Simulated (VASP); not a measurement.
Set up this calculation in VASP 6.6.1, as the native input.

```yaml
Task: single point
Functional: PBE
Dispersion: D3(BJ)
Potentials_or_basis: VASP PAW PBE potentials, release 64 (Al, O, C, H, Zn)
Cutoff: 400 eV
k_mesh: 1 × 1 × 1
Occupations: gaussian, width 0.05 eV
Spin: no spin polarisation
Further_INCAR_settings: LREAL = Auto; ALGO = Normal; EDIFF = 1e-07; NBANDS = 264; ISYM = 0
```

The structure of Al32ZnH10C4O48 lies in POSCAR:

```
Al32ZnH10C4O48
1.0
    9.5180000000      0.0000000000      0.0000000000
   -4.7590000000      8.2428297932      0.0000000000
    0.0000000000      0.0000000000     23.6715122133
Al O C H Zn
32 48 4 10 1
Direct
    0.0000000000      0.0000000000      0.1970793680
    0.3333333333      0.1666666667      0.3800137447
    0.3333333333      0.1666666667      0.2678822892
    0.1666666667      0.3333333333      0.4508166659
    0.0000000000      0.0000000000      0.3593494775
    0.3333333333      0.1666666667      0.1056121796
    0.1666666667      0.3333333333      0.1764151008
    0.1666666667      0.3333333333      0.2885465564
    0.0000000000      0.5000000000      0.1970793680
    0.3333333333      0.6666666667      0.3800137447
    0.3333333333      0.6666666667      0.2678822892
    0.1666666667      0.8333333333      0.4508166659
    0.0000000000      0.5000000000      0.3593494775
    0.3333333333      0.6666666667      0.1056121796
    0.1666666667      0.8333333333      0.1764151008
    0.1666666667      0.8333333333      0.2885465564
    0.5000000000      0.0000000000      0.1970793680
    0.8333333333      0.1666666667      0.3800137447
    0.8333333333      0.1666666667      0.2678822892
    0.6666666667      0.3333333333      0.4508166659
    0.5000000000      0.0000000000      0.3593494775
    0.8333333333      0.1666666667      0.1056121796
    0.6666666667      0.3333333333      0.1764151008
    0.6666666667      0.3333333333      0.2885465564
    0.5000000000      0.5000000000      0.1970793680
    0.8333333333      0.6666666667      0.3800137447
    0.8333333333      0.6666666667      0.2678822892
    0.6666666667      0.8333333333      0.4508166659
    0.5000000000      0.5000000000      0.3593494775
    0.8333333333      0.6666666667      0.1056121796
    0.6666666667      0.8333333333      0.1764151008
    0.6666666667      0.8333333333      0.2885465564
    0.1531200000      0.0000000000      0.1410136402
    0.0000000000      0.1531200000      0.1410136402
    0.3468800000      0.3468800000      0.1410136402
    0.4864533333      0.1666666667      0.3239480170
    0.3333333333      0.3197866667      0.3239480170
    0.1802133333      0.0135466667      0.3239480170
    0.3468800000      0.0000000000      0.4154152053
    0.0000000000      0.3468800000      0.4154152053
    0.1531200000      0.1531200000      0.4154152053
    0.0135466667      0.3333333333      0.2324808286
    0.1666666667      0.1802133333      0.2324808286
    0.3197866667      0.4864533333      0.2324808286
    0.1531200000      0.5000000000      0.1410136402
    0.0000000000      0.6531200000      0.1410136402
    0.3468800000      0.8468800000      0.1410136402
    0.4864533333      0.6666666667      0.3239480170
    0.3333333333      0.8197866667      0.3239480170
    0.1802133333      0.5135466667      0.3239480170
    0.3468800000      0.5000000000      0.4154152053
    0.0000000000      0.8468800000      0.4154152053
    0.1531200000      0.6531200000      0.4154152053
    0.0135466667      0.8333333333      0.2324808286
    0.1666666667      0.6802133333      0.2324808286
    0.3197866667      0.9864533333      0.2324808286
    0.6531200000      0.0000000000      0.1410136402
    0.5000000000      0.1531200000      0.1410136402
    0.8468800000      0.3468800000      0.1410136402
    0.9864533333      0.1666666667      0.3239480170
    0.8333333333      0.3197866667      0.3239480170
    0.6802133333      0.0135466667      0.3239480170
    0.8468800000      0.0000000000      0.4154152053
    0.5000000000      0.3468800000      0.4154152053
    0.6531200000      0.1531200000      0.4154152053
    0.5135466667      0.3333333333      0.2324808286
    0.6666666667      0.1802133333      0.2324808286
    0.8197866667      0.4864533333      0.2324808286
    0.6531200000      0.5000000000      0.1410136402
    0.5000000000      0.6531200000      0.1410136402
    0.8468800000      0.8468800000      0.1410136402
    0.9864533333      0.6666666667      0.3239480170
    0.8333333333      0.8197866667      0.3239480170
    0.6802133333      0.5135466667      0.3239480170
    0.8468800000      0.5000000000      0.4154152053
    0.5000000000      0.8468800000      0.4154152053
    0.6531200000      0.6531200000      0.4154152053
    0.5135466667      0.8333333333      0.2324808286
    0.6666666667      0.6802133333      0.2324808286
    0.8197866667      0.9864533333      0.2324808286
    0.6666666667      0.8333333333      0.5340390635
    0.4974048881      0.7786568760      0.5566647754
    0.6361089895      0.5836740352      0.5772242939
    0.5925750634      0.4051961770      0.5765591621
    0.7091487372      0.7524992718      0.5484735512
    0.7519846740      0.9554412604      0.5484744991
    0.4974060808      0.7786560190      0.6026171469
    0.4120875532      0.6565438184      0.5422304996
    0.4549208227      0.8594840860      0.5422307220
    0.5430903222      0.5922553247      0.6013302348
    0.7478222394      0.6519654774      0.6013638883
    0.4772551357      0.3289942297      0.5552069131
    0.6855432245      0.3897355068      0.5552137181
    0.5813802477      0.3593522766      0.6195833414
    0.6531200000      0.6531200000      0.4956128701
```

The cell was built by a generator and needn't be a form met in nature.

These files were run (other wordings do the same):

INCAR

```
PREC = Accurate
ENCUT = 400
EDIFF = 1E-7
ISMEAR = 0
SIGMA = 0.05
LREAL = Auto
LASPH = True
NELM = 60
ALGO = Normal
ISIF = 2
LWAVE = False
LCHARG = False
GGA = PE
IVDW = 12
NBANDS = 264
ISYM = 0
LUSENCCL = False
```

KPOINTS

```
regular mesh
0
Gamma
  1 1 1
```

Potentials or basis: VASP PAW PBE potentials, release 64 (Al, O, C, H, Zn).

Run with:

```bash
$ cat potpaw_PBE.64/Al/POTCAR potpaw_PBE.64/O/POTCAR potpaw_PBE.64/C/POTCAR potpaw_PBE.64/H/POTCAR potpaw_PBE.64/Zn/POTCAR > POTCAR
$ mpirun -np 1 vasp_gam > vasp.out
```

Results of the run:

The largest force is 12.652 eV/Å. The band gap on the k mesh is 0.20 eV, direct and the dispersion energy per atom is -0.161 eV.

Run time: 2.7 min on 1 × NVIDIA H100 80GB with 1 thread of AMD EPYC 7R13 Processor (Zen 3), on a shared host, peak memory 1.9 GiB.
